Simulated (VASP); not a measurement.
Here is the system:

```yaml
crystal:
  lattice:
    - [3.25266, 0.00000, 0.00000]
    - [0.00000, 3.25266, 0.00000]
    - [0.00000, 0.00000, 3.25266]
  atoms:
    - { symbol: Zr, position: [0.50000, 0.50000, 0.50000] }
    - { symbol: Cu, position: [0.00000, 0.00000, 0.00000] }
```

Level of theory: PBE GGA, VASP's PBE PAW potentials (set 64) (plane waves; VASP). Numerical set-up: PREC = Low, 400 eV cut-off, 10×10×10 Γ-centred mesh, first-order Methfessel-Paxton smearing of 0.10 eV, potentials Zr_sv Cu.

Q: Give the stress tensor in GPa (positive for a compressed cell).

A: 
```
1.90  0.00  0.00
0.00  1.90  0.00
0.00  0.00  1.90
```
The pressure is its mean diagonal, 1.90 GPa.

The structure comes from a computed database's ZrCu entry (Pm-3m); how it stands against other phases isn't given here. The cell was not relaxed at this level. The run is one of a series of settings (PREC = Low against the base run), some of them coarse on purpose. The electron count is odd and the run is not spin-polarised, which forces a metal.
